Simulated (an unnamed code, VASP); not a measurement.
# CuF in two plane-wave programs

Aim: how closely do two programs agree when they are given the same cell, functional and k mesh? The cell is generated by rule, not measured, and may not be a known phase. Of the first pair: The two relaxations start from unlike cells of this crystal (the structure described is the unnamed code's start), so only their ends are compared.

Calculated with the unnamed code; plane waves, with VASP 6.6.1 beside it; PBE.

## 1. The structure

The structure is hexagonal, space group P6_3/mmc (No. 194). The conventional cell has a = 3.346 Å, b = 3.346 Å, c = 4.830 Å, α = 90.00°, β = 90.00°, γ = 120.00°. Cu has 5 F at 1.93 to 2.42 Å nearest. F has 5 Cu at 1.93 to 2.42 Å nearest. Farther neighbours and most contacts between anions are not listed.

## 2. The unnamed code: relaxation of cell and atoms, PBE, pair 1

The unnamed code runs on its default PAW (the set named soft_2) files.

The relaxed volume is the usual yardstick between codes: in a stiff, nearly cubic crystal its relative difference is about their pressure difference at one cell divided by the bulk modulus.

File input.yaml:

```yaml
crystal:
  lattice:
    - [3.34632, 0.0, 0.0]
    - [-1.67316, 2.898, 0.0]
    - [0.0, 0.0, 4.83]
  atoms:
    - { symbol: Cu, position: [0.333333, 0.666667, 0.25] }
    - { symbol: Cu, position: [0.666667, 0.333333, 0.75] }
    - { symbol: F, position: [0.666667, 0.333333, 0.25] }
    - { symbol: F, position: [0.333333, 0.666667, 0.75] }
kpoints:
  mp_grid: { grid: [9, 9, 4] }
hamiltonian:
  xc: pbe
scf:
  occupations: { method: gaussian, width: 0.1 }
output:
  forces: true
  stress: true
  eigenvalues: true
relax:
  adjacent_minimum: "off"
  f_tol: 0.05
  max_steps: 80
  cell: { stress_tol: 0.5 }
```

Command:

```console
$ dft run input.yaml --threads 4 --pin off --max-ram 7168MiB --backend cpu --events-out ev --progress --plain --runs-dir out
```

Numbers of over 12 decimals in the logs are rounded to 6 here.

The program printed:

```text
Warning: the atoms were moved onto the symmetric positions of the space group found under crystal.symmetry.tolerance 1.0e-5 (fractional; no operation is sought that the atoms, as they stand in a round, miss by more than twice it, and no atom is moved by as much as it), and the run uses the moved positions. Before a round's move an operation carried an atom to 3.35e-6 Å from where it should land, the largest such dist [...]
The last accepted step is kept in <dir> (removed where the run ends without a failure and the disk answers)
Engine: dft, aarch64-unknown-linux-gnu
Pseudopotentials: kind: paw
Pseudopotential: Cu, paw, valence charge 19, recommended cutoff 420 eV (normal), Cu.paw
Pseudopotential: F, paw, valence charge 7, recommended cutoff 420 eV (normal), F.paw
Functional definition: PBE
  parameter kappa = 0.804
  parameter beta = 0.066725
  exchange = pbe_x(kappa = kappa, mu = beta*pi^2/3)
  correlation = pbe_c(beta = beta)
Crystal: 4 atoms, lattice volume = 46.840 Å³
Basis set: ecut = 420 eV, 917 PW (Γ), exchange–correlation on 48×48×72 points (8 copies of the dense FFT grid, shifted against one another)
Bands: 32, of which v1, the nominal top of the filled ones, is band 26 counted from 1 (25 counted from 0)
Symmetry: 24 space group operations
Space group: P63/mmc (ITA 194), of the structure as read, at distance tolerance 3.6e-5 Å
k-points: 36 of 324
Non-local potential: Cu, projectors of the file, l = 0: 3, l = 1: 2, l = 2: 3, l = 3: 1
Non-local potential: F, projectors of the file, l = 0: 2, l = 1: 2, l = 2: 1
PAW form: soft (Blöchl's): semilocal exchange-correlation on the pseudo side does not see the compensation charge
PAW one-centre angular grid: Cu, 590 points (default); XC on 64 Gauss nodes
PAW one-centre angular grid: F, 110 points (default); XC on 64 Gauss nodes
Initial density: superposition of atomic densities (neutral atoms: chi_scale 0, normalization atom), corrected by the library's trained network
Initial wavefunctions: pseudopotential atomic-orbital guess
Functional: x = pbe(κ = 0.804, μ = 0.219515), c = pbe(β = 0.066725)
[...]
SCF iter   4: F=—  HF=-14864.643521 eV  |F-HF|=—  |Δ(HF+E_count)|=   3.57e-6  Δρ=3.52e-5  dr2=6.05e-7  ethr=7.73e-8  ⟨swp⟩=2.0  Hψ=1516  notcnv=0
SCF iter   5: F=—  HF=-14864.643521 eV  |F-HF|=—  |Δ(HF+E_count)|=   4.21e-7  Δρ=1.95e-5  dr2=1.85e-7  ethr=1.16e-9  ⟨swp⟩=2.0  Hψ=1564  notcnv=0
SCF iter   6: F=—  HF=-14864.643521 eV  |F-HF|=—  |Δ(HF+E_count)|=   1.06e-7  Δρ=4.98e-6  dr2=1.11e-8  ethr=3.56e-10  ⟨swp⟩=2.0  Hψ=1724  notcnv=0
SCF iter   7: F=-14864.643521 eV  HF=-14864.643521 eV  |F-HF|=1.85e-9  |Δ(HF+E_count)|=   2.16e-9  Δρ=2.10e-6  dr2=1.70e-9  ethr=7.69e-12  ⟨swp⟩=4.0  Hψ=3614  notcnv=0
SCF 9 converged in 7 iterations: F = -14864.643521 eV  dr2 = 1.70e-9
relax step   9: F+E_penalty+E_count = -14864.64352080 eV  Δ(F+E_penalty+E_count) = -1.529e-2 eV  max|allowed force component| = 7.401e-17 eV/Å  Δτ_max = 0.0000 Å  P = +0.106 GPa  Ω = 58.345 Å³  stress off target by 6.29e-1 GPa  SCF on the basis re-selected at this cell (its energy is not comparable with the rows above)  (7 SCF iters)
[...]
relax step  10: F+E_penalty+E_count = -14864.64387703 eV  Δ(F+E_penalty+E_count) = -3.562e-4 eV  max|allowed force component| = 1.434e-16 eV/Å  Δτ_max = 0.0000 Å  P = +0.005 GPa  Ω = 58.948 Å³  energy of the carried Pulay correction = -2.152e-3 eV  (5 SCF iters, dr2 threshold 4.00e-7 eV, accepted)
[...]
relax step  11: F+E_penalty+E_count = -14864.64638366 eV  Δ(F+E_penalty+E_count) = -2.507e-3 eV  max|allowed force component| = 1.446e-16 eV/Å  Δτ_max = 0.0000 Å  P = +0.021 GPa  Ω = 58.948 Å³  stress off target by 3.11e-1 GPa  SCF on the basis re-selected at this cell (its energy is not comparable with the rows above)  (7 SCF iters)
basis re-selected at this cell: Δ(F+E_penalty+E_count) = -2.507e-3 eV, ΔP = +0.016 GPa vs the last step (what re-selecting the basis moved, of the pressure what is left beyond the Pulay correction that the steps carried, after the strain that the cell walked since its last selection, with what the two solves' SCF thresholds leave and, on support functions, any second-order correction that the steps lacked; it is no measure of the basis error at this ecutwfc). The dense FFT grid was sized anew with the basis: this SCF ran on 24×24×40 points, the steps before it on 24×24×36, so part of this shift can come from that change (see relax.cell in the input reference). [rest of the remark cut]
SCF converged after 7 iterations
Free energy (F): -14864.646384 eV
Harris-Foulkes:  -14864.646384 eV  (|F-HF|=2.58e-10)
Internal energy: -14864.634644 eV  (E = F + TS)
E sigma→0 (E₀):  -14864.640514 eV
Entropy (-TS):   -0.011739 eV (-2.935 meV/atom)
Fermi energy:    7.135677 eV
--- Per-component energies (eV) ---
  E_band       = -1079.638323
  E_kinetic    = 1010.108811
  E_local      = -11703.175430  (includes V_loc(G=0)·N_el)
  E_nonlocal   = 972.070612
  E_hartree    = 5085.471237
  E_xc         = -330.093518
  E_vxc        = -423.997672  (∫ρ·V_xc dr)
  E_paw        = -3764.450967  (= ΣΔE_a)
  E_vpaw       = -1105.593571  (= ΣTr[D̂ρ^β])
  E_aug_tail   = 0.004732  (compensation charges beyond the density's cutoff)
  E_ewald      = -6134.570121
  E_smearing   = -0.011739  (= −TS)
  E_closure    = 0.000000  (closes the sum)
  Σ components = -14864.646384   (vs F -14864.646384, Δ=0.00e0)
--- Forces (eV/Å), atoms counted from 1 ---
  atom   1  Cu     0.00000000     0.00000000    -0.00000000
  atom   2  Cu     0.00000000    -0.00000000     0.00000000
  atom   3  F      0.00000000     0.00000000    -0.00000000
  atom   4  F     -0.00000000    -0.00000000     0.00000000
  max |Σ_I F_I| component: 1.39e-17 eV/Å
--- Stress (GPa, compression-positive) ---
       -0.124354      -0.000000      -0.000000
       -0.000000      -0.124354       0.000000
       -0.000000       0.000000       0.310901
  P = ⅓ Tr σ = 0.0207 GPa (0.207 kbar)
--- Band table (eV; the first three rows and the last of 36) ---
  k-point 0: bands = [... 22 lower, 6.3573, 7.1216, 7.1216, 7.1387, 7.1387, 10.3257, 11.7021, 18.3822, ... 2 higher]
  k-point 1: bands = [... 22 lower, 6.4370, 7.1237, 7.1237, 7.1358, 7.1358, 9.0799, 13.1943, 18.3575, ... 2 higher]
  k-point 2: bands = [... 22 lower, 7.1293, 7.1293, 7.1293, 7.1293, 7.4662, 7.4662, 15.6544, 15.6544, ... 2 higher]
  k-point 35: bands = [... 22 lower, 6.4356, 6.4356, 6.4719, 6.4719, 12.3271, 12.3271, 12.8400, 12.8400, ... 2 higher]
--- Relaxed structure (8 steps of the walk, 8 accepted, 3 SCFs on fresh bases) ---
  F+E_penalty+E_count = -14864.64638366 eV   max|allowed force component| = 1.446e-16 eV/Å   (the final SCF, on the basis selected at the relaxed cell)
  cell:  # Å, volume = 58.9478 Å³
    - [3.547521, 0, 0.0]
    - [-1.773761, 3.072243, 9.648227677019944e-18]
    - [0.0, 1.6080384652056756e-17, 5.408628]
  atoms:
    - { symbol: Cu, position: [0.333333, 0.666667, 0.250000] }
    - { symbol: Cu, position: [0.666667, 0.333333, 0.750000] }
    - { symbol: F, position: [0.666667, 0.333333, 0.250000] }
    - { symbol: F, position: [0.333333, 0.666667, 0.750000] }
```

It took 10 s on 4 threads of Arm Neoverse V2, shared host.

## 3. VASP: relaxation of cell and atoms, PBE, pair 1

Its own start cell and the same functional, mesh and smearing now go to VASP, with its own data sets.

Lines of VASP's logs that name or quote its potential files are left out.

File INCAR:

```
SYSTEM = CuF
PREC = Accurate
ENCUT = 600
EDIFF = 1E-07
NELM = 120
ISMEAR = 0
SIGMA = 0.1
LREAL = .FALSE.
ALGO = Normal
GGA = PE
NBANDS = 24
LASPH = .TRUE.
LORBIT = 11
LWAVE = .FALSE.
LCHARG = .FALSE.
ISIF = 3
IBRION = 2
NSW = 80
EDIFFG = -0.005
GGA_COMPAT = .FALSE.
NELMIN = 4
KPAR = 2
```

File POSCAR:

```
CuF
1.0
    3.5539125433     -0.0000000334      0.0000000000
   -1.7769568315      3.0777785676      0.0000000000
    0.0000000000      0.0000000000      5.3608371266
Cu F
2 2
Direct
    0.3333333599      0.6666667663      0.2500000000
    0.6666666933      0.3333334329      0.7500000000
    0.6666666933      0.3333334329      0.2500000000
    0.3333333599      0.6666667663      0.7500000000
```

File KPOINTS:

```
Automatic mesh
0
Gamma
9 9 4
0 0 0
```

PAW data sets: Cu and F (PBE family, release 64).

Command:

```console
$ mpirun -np 2 vasp_std
```

The program printed:

```text
[banner, memory and clock lines left out]
running    2 mpi-ranks, on    1 nodes
 distrk:  each k-point on    1 cores,    2 groups
 distr:  one band on    1 cores,    1 groups

 POSCAR found type information on POSCAR CuF
 POSCAR found :  2 types and       4 ions
 LDA part: xc-table for (Slater+PW92), standard interpolation
 POSCAR, INCAR and KPOINTS ok, starting setup
 FFT: planning ... GRIDC
 FFT: planning ... GRID_SOFT
 FFT: planning ... GRID
 WAVECAR not read
 entering main loop
       N       E                     dE             d eps       ncg     rms          rms(c)
DAV:   1     0.380086945274E+03    0.38009E+03   -0.19193E+04  1736   0.235E+03
DAV:   2     0.376142529120E+02   -0.34247E+03   -0.32410E+03  1856   0.443E+02
DAV:   3    -0.146846001084E+02   -0.52299E+02   -0.50957E+02  2312   0.196E+02
DAV:   4    -0.159385464808E+02   -0.12539E+01   -0.12506E+01  2008   0.325E+01
DAV:   5    -0.159603048742E+02   -0.21758E-01   -0.21755E-01  2216   0.391E+00    0.816E+00
DAV:   6    -0.149236358487E+02    0.10367E+01   -0.10386E+01  2344   0.576E+01    0.620E+00
DAV:   7    -0.143197403881E+02    0.60390E+00   -0.34122E+00  2392   0.410E+01    0.174E+00
DAV:   8    -0.143124991983E+02    0.72412E-02   -0.17773E-01  1976   0.361E+00    0.809E-01
DAV:   9    -0.143024847097E+02    0.10014E-01   -0.25332E-02  2344   0.250E+00    0.178E-01
DAV:  10    -0.143027015230E+02   -0.21681E-03   -0.46994E-03  2568   0.963E-01    0.107E-01
DAV:  11    -0.143028653913E+02   -0.16387E-03   -0.12794E-03  2368   0.739E-01    0.745E-02
DAV:  12    -0.143027818395E+02    0.83552E-04   -0.30474E-04  2256   0.191E-01    0.824E-03
DAV:  13    -0.143027859122E+02   -0.40727E-05   -0.22790E-05  1912   0.426E-02    0.524E-03
DAV:  14    -0.143027865464E+02   -0.63425E-06   -0.17078E-06  2088   0.186E-02    0.186E-03
DAV:  15    -0.143027865225E+02    0.23923E-07   -0.48165E-07  1840   0.115E-02
   1 F= -.14302787E+02 E0= -.14296843E+02  d E =-.143028E+02
[... from here on, the cycles between the ionic steps are left out ...]
   2 F= -.14302838E+02 E0= -.14296901E+02  d E =-.511023E-04
   3 F= -.14302921E+02 E0= -.14296998E+02  d E =-.134101E-03
   4 F= -.14302881E+02 E0= -.14296989E+02  d E =-.947526E-04
   5 F= -.14302938E+02 E0= -.14297026E+02  d E =-.151434E-03
   6 F= -.14302964E+02 E0= -.14297054E+02  d E =-.262417E-04
   7 F= -.14303032E+02 E0= -.14297127E+02  d E =-.941582E-04
   8 F= -.14303118E+02 E0= -.14297223E+02  d E =-.179676E-03
 curvature:  -3.57 expect dE=-0.106E-03 dE for cont linesearch -0.190E-04
 ZBRENT: increasing intervall
 opt :   3.7082  next Energy=   -14.303108 (dE=-0.170E-03)
 bond charge predicted
       N       E                     dE             d eps       ncg     rms          rms(c)
DAV:   1    -0.143281938678E+02   -0.25076E-01   -0.55061E-01  2216   0.961E+00    0.123E+00
DAV:   2    -0.143100748311E+02    0.18119E-01   -0.16013E-01  2032   0.667E+00    0.515E-01
DAV:   3    -0.143045481309E+02    0.55267E-02   -0.34685E-02  2304   0.390E+00    0.284E-01
DAV:   4    -0.143033849067E+02    0.11632E-02   -0.14794E-03  2624   0.879E-01    0.121E-01
DAV:   5    -0.143030970394E+02    0.28787E-03   -0.45545E-04  2544   0.300E-01    0.230E-02
DAV:   6    -0.143030942545E+02    0.27849E-05   -0.36516E-05  2456   0.878E-02    0.103E-02
DAV:   7    -0.143030971860E+02   -0.29315E-05   -0.64306E-06  2280   0.220E-02    0.296E-03
DAV:   8    -0.143030972204E+02   -0.34450E-07   -0.70425E-07  2104   0.114E-02
   9 F= -.14303097E+02 E0= -.14297222E+02  d E =-.159264E-03
 curvature:   1.86 expect dE= 0.119E-04 dE for cont linesearch  0.851E-05
 trial: gam= 0.00000 g(F)=  0.240E-40 g(S)=  0.639E-05 ort =-0.528E-04 (trialstep = 0.876E+00)
 search vector abs. value=  0.639E-05
 reached required accuracy - stopping structural energy minimisation
```

OUTCAR, selected parts (step 3):

```text
ion  position               nearest neighbor table
   1  0.333  0.667  0.250-   3 2.05   3 2.05   3 2.05
   2  0.667  0.333  0.750-   4 2.05   4 2.05   4 2.05
   3  0.667  0.333  0.250-   1 2.05   1 2.05   1 2.05
   4  0.333  0.667  0.750-   2 2.05   2 2.05   2 2.05

  LATTYP: Found a hexagonal cell.
 ALAT       =     3.5539125433
 C/A-ratio  =     1.5084324843

 Subroutine GETGRP returns: Found 24 space group operations
 (whereof 12 operations were pure point group operations)

The static configuration has the point symmetry D_3d.
 The point group associated with its full space group is D_6h.

 Found     36 irreducible k-points:

   k-points           NKPTS =     36   k-points in BZ     NKDIM =     36   number of bands    NBANDS=     24

   dimension x,y,z NGX =    28 NGY =   28 NGZ =   48
   dimension x,y,z NGXF=    56 NGYF=   56 NGZF=   96

   ENCUT  =  600.0 eV  44.10 Ry    6.64 a.u.   7.10  7.10 10.71*2*pi/ulx,y,z

   NELECT =      36.0000    total number of electrons

 k-points in reciprocal lattice and weights: Automatic mesh
   0.00000000  0.00000000  0.00000000       0.003
   0.11111111  0.00000000  0.00000000       0.019
   0.22222222  0.00000000  0.00000000       0.019
   0.33333333  0.00000000  0.00000000       0.019
   0.44444444  0.00000000  0.00000000       0.019
   0.11111111  0.11111111  0.00000000       0.019
   0.22222222  0.11111111  0.00000000       0.037
   0.33333333  0.11111111  0.00000000       0.037
   0.44444444  0.11111111  0.00000000       0.019
[...]
0.33333333  0.22222222  0.50000000       0.037
   0.33333333  0.33333333  0.50000000       0.006

 average (electrostatic) potential at core
       1 -67.0478       2 -67.0478       3 -78.2622       4 -78.2622

 E-fermi :   2.6010

 k-point     1 :       0.0000    0.0000    0.0000
  band No.  band energies     occupation
    ...
     15       1.8160      2.00000
     16       2.5876      1.15026
     17       2.5876      1.15024
     18       2.6043      0.96338
     19       2.6043      0.96336
     20       5.7454      0.00000
     21       7.1205      0.00000
     22      13.8570      0.00000
     23      13.8570      0.00000
     24      14.3156      0.00000

 k-point     2 :       0.1111    0.0000    0.0000
  band No.  band energies     occupation
    ...
     15       1.9748      2.00000
     16       2.4848      1.89976
     17       2.5127      1.78805
     18       2.5415      1.60003
     19       2.5498      1.53094
     20       6.0093      0.00000
     21       7.2149      0.00000
     22      12.4662      0.00000
     23      13.5401      0.00000
     24      13.7805      0.00000

 k-point     3 :       0.2222    0.0000    0.0000
  band No.  band energies     occupation
    ...
     14       1.7831      2.00000
     15       2.0774      2.00000
     16       2.2152      2.00000
     17       2.3294      1.99988
     18       2.3791      1.99830
     19       2.8951      0.00003
     20       6.7215      0.00000
     21       7.5249      0.00000
     22      10.5655      0.00000
     23      12.6585      0.00000
    ...

  Total       -0.0081291     -0.0081291     -0.0199514      0.0000000      0.0000000      0.0000000
  in kB       -0.2199626     -0.2199626     -0.5398564      0.0000000      0.0000000      0.0000000
  external PRESSURE =      -0.3265939 kB  Pullay stress =       0.0000000 kB

  energy-cutoff  :      600.00
  volume of cell :       59.21
      direct lattice vectors                 reciprocal lattice vectors
     3.547019084 -0.000000032  0.000000000     0.281926875  0.162770607 -0.000000000
    -1.773510100  3.071808656 -0.000000000     0.000000003  0.325541112 -0.000000000
     0.000000000  0.000000000  5.434358335    -0.000000000  0.000000000  0.184014365

 POSITION                                       TOTAL-FORCE (eV/Angst)
 -----------------------------------------------------------------------------------
     -0.00000      2.04787      1.35859        -0.000000     -0.000000      0.000000
      1.77351      1.02394      4.07577        -0.000000     -0.000000      0.000000
      1.77351      1.02394      1.35859         0.000000     -0.000000      0.000000
     -0.00000      2.04787      4.07577        -0.000000      0.000000      0.000000
 -----------------------------------------------------------------------------------
    total drift:                                0.000192     -0.000734     -0.000012

  FREE ENERGIE OF THE ION-ELECTRON SYSTEM (eV)
  ---------------------------------------------------
  free  energy   TOTEN  =       -14.3030972204 eV

  energy  without entropy=      -14.2913475156  energy(sigma->0) =      -14.29722237

 reached required accuracy - stopping structural energy minimisation

 total charge
# of ion       s       p       d       tot
------------------------------------------
    1        0.222   0.164   9.392   9.779
    2        0.222   0.164   9.392   9.779
    3        1.736   4.304   0.000   6.040
    4        1.736   4.304   0.000   6.040
--------------------------------------------------
tot          3.918   8.935  18.785  31.638

[... 3 further parts left out ...]
```

CONTCAR:

```
CuF
   1.00000000000000
     3.5470190842486251   -0.0000000320099703    0.0000000000000000
    -1.7735100997406863    3.0718086562140039   -0.0000000000000000
     0.0000000000000000    0.0000000000000000    5.4343583348995930
  Cu              F
     2     2
Direct
     0.3333333599000028    0.6666667662999970    0.2500000000000000
     0.6666666933000016    0.3333334328999982    0.7500000000000000
     0.6666666933000016    0.3333334328999982    0.2500000000000000
     0.3333333599000028    0.6666667662999970    0.7500000000000000
```

This run has no spin polarisation, so a moment on Cu, if there is one, isn't seen. The k-mesh is coarse for a metal. Oxides and halides of Cu are often magnetic insulators, and a metal at this level, without U or exact exchange, may be an artefact. The run keeps the 24 symmetry operations of its start, so it cannot find a distortion of lower symmetry.

## 4. Differences

Known differences besides the potentials themselves: the data sets hold 52 valence electrons in the unnamed code (on its default PAW (the set named soft_2) files) and 36 in VASP; the cutoff is 420 eV in the unnamed code and 600 eV in VASP; the unnamed code adds a Pulay correction to the stress that steers its cell, VASP none. Total energies have different zeros and are not compared.

Both answers:

| quantity | unnamed code | VASP | difference |
| --- | --- | --- | --- |
| volume (Å³) | 58.95 | 59.21 | -0.45 % |
| edge a after relaxation, in the typed setting (Å) | 3.547 | 3.547 | +0.01 % |
| edge c after relaxation, in the typed setting (Å) | 5.409 | 5.434 | -0.47 % |

(Continued in part 2 of 2.)

[Lines on the potential files, build, host, timing and source positions are cut from VASP's logs without a mark.]

[Logs are printed without paths, hosts, clocks, repeated set-up lines and the standing remarks that a program may print on its own settings, such as how far it seeks lower states.]

[Hosts, paths, dates, database ids (printed as entryN), source tags and the programs' standing remarks are cut or masked in the printed files.]

[VASP runs that did not converge can be left out without a line of their own.]
